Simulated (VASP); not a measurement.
# RbGaH4 (C222) in VASP: further runs

The runs below take RbGaH4 through single point, with PBE+D3(BJ), PBE.

Everything below comes from runs of VASP 6.6.1. Logs are shortened: lines on timing, memory, paths and dates and some standing lists are left out, and cuts for length are marked.

## Step 1: The cell of the first run

The structure is orthorhombic, space group C222 (No. 21). The conventional cell has a = 6.845 Å, b = 6.877 Å, c = 4.417 Å, α = 90.00°, β = 90.00°, γ = 90.00°. Rb (site symmetry 222) has 8 H at 2.96 to 2.97 Å within 3.9 Å. Within 2.1 Å of Ga (site symmetry 222) lie 4 H at 1.59 Å. H (site symmetry 1) has 1 Ga at 1.59 Å within 2.1 Å.

## Step 2: Single point, PBE+D3(BJ)

INCAR

```
SYSTEM = RbGaH4
ALGO     = Normal         ! electronic algorithm
EDIFF    = 1E-6           ! SCF threshold, eV
ENCUT    = 500            ! plane-wave cutoff, eV
GGA      = PE             ! functional
GGA_COMPAT= .False.      
ISIF     = 2              ! what is computed and relaxed
ISMEAR   = -1             ! smearing method
IVDW     = 12             ! dispersion correction
LASPH    = .True.         ! aspherical terms in the spheres
LCHARG   = .True.         ! write CHGCAR
LELF     = .True.         ! ELF
LREAL    = .False.        ! projectors in reciprocal space
LVHAR    = .True.       
LWAVE    = .False.        ! write WAVECAR
NBANDS   = 22             ! bands
NELM     = 120            ! most SCF steps
PREC     = Accurate       ! precision mode
SIGMA    = 0.112          ! smearing width, eV
```

KPOINTS

```
k-points
0
Gamma
  5 5 5
  0 0 0
```

POSCAR

```
RbGaH4
1.0
    3.4386155464      3.4227177402      0.0000000000
    3.4386155464     -3.4227177402      0.0000000000
    0.0000000000      0.0000000000     -4.4167704679
Rb Ga H
1 1 4
Direct
    0.0000000000      0.0000000000      0.0000000000
    0.5000000000      0.5000000000      0.5000000000
    0.5004893660      0.2326410748      0.7092151011
    0.4995106340      0.7673589252      0.7092151011
    0.2326410748      0.5004893660      0.2907848989
    0.7673589252      0.4995106340      0.2907848989
```

Potentials or basis: VASP PAW PBE potentials, release 64 (Rb_sv, Ga_d, H).

The run is started by

```sh
> cat potpaw_PBE.64/Rb_sv/POTCAR potpaw_PBE.64/Ga_d/POTCAR potpaw_PBE.64/H/POTCAR > POTCAR
> mpirun -np 1 vasp_std > vasp.out
```

OUTCAR:

```text
SYSTEM = RbGaH4
   EDIFF = 1E-6
   ENCUT = 500
   GGA = PE
   ISIF = 2
   ISMEAR = -1
   IVDW = 12
   LASPH = .True.
   LREAL = .False.
   NELM = 120
   PREC = Accurate
 IVDW          = 12

 ion  position               nearest neighbor table
   1  0.000  0.000  0.000-   3 2.96   4 2.96   5 2.96   6 2.96   3 2.97   5 2.97   6 2.97   4 2.97
                             2 4.07   2 4.07   2 4.07   2 4.07   2 4.09   2 4.09   2 4.09   2 4.09
   2  0.500  0.500  0.500-   3 1.59   4 1.59   5 1.59   6 1.59   1 4.07   1 4.07   1 4.07   1 4.07
                             1 4.09   1 4.09   1 4.09   1 4.09
   3  0.500  0.233  0.709-   2 1.59   1 2.96   1 2.97
   4  0.500  0.767  0.709-   2 1.59   1 2.96   1 2.97
   5  0.233  0.500  0.291-   2 1.59   1 2.96   1 2.97
   6  0.767  0.500  0.291-   2 1.59   1 2.96   1 2.97

  LATTYP: Found a base centered orthorhombic cell.
 ALAT       =     6.8454354804
 B/A-ratio  =     1.0046447903
 C/A-ratio  =     0.6452139503

  Lattice vectors:

 A1 = (  -3.4386155464,   3.4227177402,   0.0000000000)
 A2 = (   3.4386155464,   3.4227177402,   0.0000000000)
 A3 = (   0.0000000000,   0.0000000000,  -4.4167704679)

Analysis of symmetry for initial positions (statically):
=====================================================================
 Subroutine PRICEL returns:
 Original cell was already a primitive cell.

 Routine SETGRP: Setting up the symmetry group for a
 base centered orthorhombic supercell.

 Subroutine GETGRP returns: Found  4 space group operations
 (whereof  4 operations were pure point group operations)
 out of a pool of  8 trial point group operations.

The static configuration has the point symmetry D_2 .

Analysis of symmetry for dynamics (positions and initial velocities):
=====================================================================
 Subroutine PRICEL returns:
 Original cell was already a primitive cell.

 Routine SETGRP: Setting up the symmetry group for a
 base centered orthorhombic supercell.

 Subroutine GETGRP returns: Found  4 space group operations
 (whereof  4 operations were pure point group operations)
 out of a pool of  8 trial point group operations.

The dynamic configuration has the point symmetry D_2 .

 Subroutine INISYM returns: Found  4 space group operations
 (whereof  4 operations are pure point group operations),
 and found     1 'primitive' translations

----------------------------------------------------------------------------------------

                                     Primitive cell

  volume of cell :     103.9656

[... 100 lines left out ...]
   IBRION =     -1    ionic relax: 0-MD 1-quasi-New 2-CG
   NFREE  =      0    steps in history (QN), initial steepest desc. (CG)
   ISIF   =      2    stress and relaxation
   ISYM   =      2    0-nonsym 1-usesym 2-fastsym
   POTIM  = 0.5000    time-step for ionic-motion
   TEBEG  =    0.0;   TEEND  =   0.0 temperature during run
   PSTRESS=    0.0 pullay stress
   NELECT =      26.0000    total number of electrons
   NUPDOWN=      -1.0000    fix difference up-down
   EMIN   =  10.00;   EMAX   =-10.00  energy-range for DOS
   EFERMI =   0.00;   METHOD = LEGACY
   ISMEAR =    -1;   SIGMA  =   0.11  broadening in eV -4-tet -1-fermi 0-gaus
   EFERMI_NEDOS =   21; number of points for ismear=-14 and -15
   IALGO  =     38    algorithm
   IMIX   =      4    mixing-type and parameters
     AMIX     =   0.40;   BMIX     =  1.00
     AMIX_MAG =   1.60;   BMIX_MAG =  1.00
  volume/ion in A,a.u.               =      17.33       116.93
  Fermi-wavevector in a.u.,A,eV,Ry     =   1.031421  1.949104 14.474285  1.063830
  Thomas-Fermi vector in A             =   2.165569
   LORBIT       =      0    0 simple, 1 ext, 2 COOP (PROOUT), +10 PAW based schemes
   GGA     = PE    functional components
   LHFCALC =     F    Hartree Fock is set to
   AEXX    =    0.0000 exact exchange contribution
   IVDW    =    12    specifies the selected vdW correction
   LEPSILON=     F    determine dielectric tensor
   LRPA    =     F    only Hartree local field effects (RPA)
 non-spin polarized calculation
  energy-cutoff  :      500.00
  volume of cell :      103.97
 maximum number of plane-waves:      2658
   NGX = 17   NGY = 17   NGZ = 17

 number of electron      26.0000015 magnetization

 Free energy of the ion-electron system (eV)
  ---------------------------------------------------
  ext. energy  EPLUGINS =         0.00000000
  ---------------------------------------------------
  free energy    TOTEN  =       -18.17175486 eV

  energy without entropy =      -18.17175485  energy(sigma->0) =      -18.17175485

 E-fermi :   0.4522     XC(G=0):  -7.2716

 val. band max:       -1.5425100114   @ k =   0.4000   0.4000   0.0000
 cond. band min:       2.4787002492   @ k =   0.4000  -0.0000   0.4000
 fundamental gap:      4.0212102606
 Fermi energy:         0.4522027956

 k-point     1 :       0.0000    0.0000    0.0000
  band No.  band energies     occupation
      1     -27.2620      2.00000
      2     -13.8427      2.00000
      3     -13.8291      2.00000
      4     -13.8291      2.00000
      5     -13.6964      2.00000
      6     -13.6861      2.00000
[... 589 lines left out ...]
     21       8.1371      0.00000
     22       8.5048      0.00000

 [... further k-points ...]

------------------------ aborting loop because EDIFF is reached ----------------------------------------

 Edisp (eV)   -0.54024

 E8    (eV) :    -0.2368

  FORCE on cell =-STRESS in cart. coord.  units (eV):
  Direction    XX          YY          ZZ          XY          YZ          ZX
  --------------------------------------------------------------------------------------
  -------------------------------------------------------------------------------------
  Total      -0.09147    -0.07089    -0.10873     0.00000     0.00000     0.00000
  in kB      -1.40964    -1.09253    -1.67563     0.00000     0.00000     0.00000
  external pressure =       -1.39 kB  Pullay stress =        0.00 kB

 VOLUME and BASIS-vectors are now :
 -----------------------------------------------------------------------------
  energy-cutoff  :      500.00
  volume of cell :      103.97
      direct lattice vectors                 reciprocal lattice vectors
     3.438615546  3.422717740  0.000000000     0.145407357  0.146082744  0.000000000
     3.438615546 -3.422717740  0.000000000     0.145407357 -0.146082744  0.000000000
     0.000000000  0.000000000 -4.416770468     0.000000000  0.000000000 -0.226409773

 POSITION                                       TOTAL-FORCE (eV/Angst)
 -----------------------------------------------------------------------------------
      0.00000      0.00000      0.00000        -0.000000     -0.000000      0.000000
      3.43862      0.00000     -2.20839        -0.000000     -0.000000      0.000000
      2.52095      0.91677     -3.13244         0.008400     -0.008298      0.009209
      4.35628     -0.91677     -3.13244        -0.008400      0.008298      0.009209
      2.52095     -0.91677     -1.28433         0.008400      0.008298     -0.009209
      4.35628      0.91677     -1.28433        -0.008400     -0.008298     -0.009209
 -----------------------------------------------------------------------------------
    total drift:                                0.000000      0.000000     -0.000000

  FREE ENERGIE OF THE ION-ELECTRON SYSTEM (eV)
  ---------------------------------------------------
  free  energy   TOTEN  =       -18.7119993969 eV

  energy  without entropy=      -18.7119993859  energy(sigma->0) =      -18.71199939
```

OSZICAR:

```text
N       E                     dE             d eps       ncg     rms          rms(c)
DAV:   1     0.162047531959E+03    0.16205E+03   -0.11598E+04  1230   0.128E+03
DAV:   2    -0.164354237071E+01   -0.16369E+03   -0.15399E+03  1320   0.338E+02
DAV:   3    -0.191474843606E+02   -0.17504E+02   -0.17430E+02  1416   0.907E+01
DAV:   4    -0.197754308191E+02   -0.62795E+00   -0.62717E+00  1990   0.172E+01
DAV:   5    -0.197839393693E+02   -0.85086E-02   -0.85080E-02  1392   0.168E+00    0.652E+00
DAV:   6    -0.186337791382E+02    0.11502E+01   -0.63284E-01  1678   0.656E+00    0.347E+00
DAV:   7    -0.181468444997E+02    0.48693E+00   -0.12582E+00  1604   0.525E+00    0.869E-01
DAV:   8    -0.181668988886E+02   -0.20054E-01   -0.14268E-01  1450   0.277E+00    0.354E-01
DAV:   9    -0.181713452503E+02   -0.44464E-02   -0.12580E-02  1510   0.946E-01    0.750E-02
DAV:  10    -0.181715690103E+02   -0.22376E-03   -0.14142E-03  1578   0.213E-01    0.453E-02
DAV:  11    -0.181717471933E+02   -0.17818E-03   -0.28940E-04  1416   0.106E-01    0.107E-02
DAV:  12    -0.181717498908E+02   -0.26975E-05   -0.13337E-05  1622   0.223E-02    0.550E-03
DAV:  13    -0.181717549047E+02   -0.50138E-05   -0.72835E-06  1366   0.148E-02    0.143E-03
DAV:  14    -0.181717548572E+02    0.47440E-07   -0.21195E-07  1364   0.312E-03
   1 F= -.18711999E+02 E0= -.18711999E+02  d E =-.109410E-07
```

stdout:

```text
POSCAR found type information on POSCAR RbGaH
 POSCAR found :  3 types and       6 ions
 scaLAPACK will be used
 LDA part: xc-table for (Slater+PW92), standard interpolation
 POSCAR, INCAR and KPOINTS ok, starting setup
 FFT: planning ... GRIDC
 FFT: planning ... GRID_SOFT
 FFT: planning ... GRID
 WAVECAR not read
 entering main loop
```

It took 77 s on 1 thread of Intel Xeon 8259CL, shared host; peak memory 0.23 GiB.

What came out:

| Item | Value |
| --- | --- |
| Free energy | -18.7120 eV |
| Pressure | -0.1 GPa |
| Largest force | 0.015 eV/Å |
| Band gap on the k mesh | 4.02 eV (least direct gap 4.32 eV) |
| Dispersion energy per atom | -0.090 eV |

Forces on the atoms (eV/Å):
```
Rb   0.000  0.000  0.000
Ga   0.000  0.000  0.000
H    0.008 -0.008  0.009
H   -0.008  0.008  0.009
H    0.008  0.008 -0.009
H   -0.008 -0.008 -0.009
```

## Step 3: Single point, PBE

This run uses another cell than the first one, of 18.76 Å³/atom.

INCAR

```
SYSTEM = RbGaH4
  PREC = Accurate
  ENCUT = 500
  EDIFF = 1E-6
  ISMEAR = -1
  SIGMA = 0.112
  LREAL = .False.
  LASPH = .True.
  NELM = 120
  ALGO = Normal
  ISIF = 2
  LWAVE = .False.
  LCHARG = .False.
  GGA = PE
  NBANDS = 22
  GGA_COMPAT = .False.
```

KPOINTS

```
regular mesh
0
Gamma
  5 5 5
  0 0 0
```

POSCAR

```
RbGaH4
1.0
    3.5271198042      3.4620561814      0.0000000000
    3.5271198042     -3.4620561814      0.0000000000
    0.0000000000      0.0000000000     -4.6089827921
Rb Ga H
1 1 4
Direct
    0.0000000000      0.0000000000      0.0000000000
    0.5000000000      0.5000000000      0.5000000000
    0.5022519508      0.2370419805      0.7019130160
    0.4977480492      0.7629580195      0.7019130160
    0.2370419805      0.5022519508      0.2980869840
    0.7629580195      0.4977480492      0.2980869840
```

Potentials or basis: VASP PAW PBE potentials, release 64 (Rb_sv, Ga_d, H).

The run is started by

```sh
> cat potpaw_PBE.64/Rb_sv/POTCAR potpaw_PBE.64/Ga_d/POTCAR potpaw_PBE.64/H/POTCAR > POTCAR
> mpirun -np 1 vasp_std > vasp.out
```

Run time: 83 s. Hardware: 1 thread of Intel Xeon 8259CL, shared host; peak memory 0.24 GiB.

The run converged. Its results:

| Item | Value |
| --- | --- |
| Free energy | -18.1922 eV |
| Pressure | -0.1 GPa |
| Largest force | 0.020 eV/Å |
| Band gap on the k mesh | 4.17 eV (least direct gap 4.35 eV) |

Forces on the atoms (eV/Å):
```
Rb   0.000  0.000  0.000
Ga   0.000  0.000  0.000
H    0.011 -0.011  0.012
H   -0.011  0.011  0.012
H    0.011  0.011 -0.012
H   -0.011 -0.011 -0.012
```

Levels at points of the mesh, in eV from the valence-band top:
| k point | band 10 | band 11 | band 12 | band 13 | band 14 | band 15 | band 16 | band 17 |
| --- | --- | --- | --- | --- | --- | --- | --- | --- |
| (0.00, 0.00, 0.00) | -5.90 | -0.97 | -0.31 | -0.31 | 4.19 | 5.06 | 5.37 | 7.60 |

A k mesh can miss the band edges.

## Step 4: Single point, PBE

This run uses another cell than the first one, of 18.80 Å³/atom.

INCAR

```
PREC = Accurate ; ENCUT = 500
EDIFF = 1E-6 ; ISMEAR = -1
SIGMA = 0.112 ; LREAL = False
LASPH = True ; NELM = 120
ALGO = Normal ; ISIF = 2
LWAVE = False ; LCHARG = False
GGA = PE ; NBANDS = 22
GGA_COMPAT = False
```

KPOINTS

```
regular mesh
0
Gamma
  5 5 5
```

POSCAR

```
RbGaH4
1.0
    3.5252351009      3.4664063192      0.0000000000
    3.5252351009     -3.4664063192      0.0000000000
    0.0000000000      0.0000000000     -4.6157338765
Rb Ga H
1 1 4
Direct
    0.0000000000      0.0000000000      0.0000000000
    0.5000000000      0.5000000000      0.5000000000
    0.5019927340      0.2371880612      0.7016021056
    0.4980072660      0.7628119388      0.7016021056
    0.2371880612      0.5019927340      0.2983978944
    0.7628119388      0.4980072660      0.2983978944
```

The run is started by

```sh
> cat potpaw_PBE.64/Rb_sv/POTCAR potpaw_PBE.64/Ga_d/POTCAR potpaw_PBE.64/H/POTCAR > POTCAR
> mpirun -np 1 vasp_std > vasp.out
```

Wall time 80 s (1 thread of Intel Xeon 8259CL, shared host); peak memory 0.24 GiB.

It converged, with:

```
Free energy            : -18.1922 eV
Pressure               : -0.1 GPa
Largest force          : 0.015 eV/Å
Band gap on the k mesh : 4.17 eV (least direct gap 4.35 eV)
```

Forces in eV/Å, atoms in the order of the input:
```
Rb   0.000  0.000  0.000
Ga   0.000  0.000  0.000
H    0.009 -0.008  0.009
H   -0.009  0.008  0.009
H    0.009  0.008 -0.009
H   -0.009 -0.008 -0.009
```

Levels at points of the mesh, in eV from the valence-band top:
| k point | band 9 | band 10 | band 11 | band 12 | band 13 | band 14 | band 15 | band 16 | band 17 | band 18 |
| --- | --- | --- | --- | --- | --- | --- | --- | --- | --- | --- |
| (0.00, 0.00, 0.00) | -9.74 | -5.89 | -0.97 | -0.31 | -0.30 | 4.19 | 5.06 | 5.37 | 7.61 | 7.72 |

A k mesh can miss the band edges.

## Step 5: The runs side by side

```csv
level,cell,gap on the mesh (eV),pressure (GPa),largest force (eV/Å)
PBE+D3(BJ),"a = 4.852, b = 4.852, c = 4.417 Å, angles 90.0, 90.0, 89.7°, 6 atoms, atomic positions A",4.02,-0.1,0.01
PBE,"a = 4.942, b = 4.942, c = 4.609 Å, angles 90.0, 90.0, 88.9°, 6 atoms, atomic positions B",4.17,-0.1,0.02
PBE,"a = 4.944, b = 4.944, c = 4.616 Å, angles 90.0, 90.0, 89.0°, 6 atoms, atomic positions C",4.17,-0.1,0.02
```

Alike in all rows: task single point; potentials or basis VASP PAW PBE potentials, release 64 (Rb_sv, Ga_d, H); no spin polarisation; k mesh 5 × 5 × 5; cutoff (eV) 500; smearing fermi-dirac 0.112 eV.

Absolute energies hang on the potentials; compare differences alone.
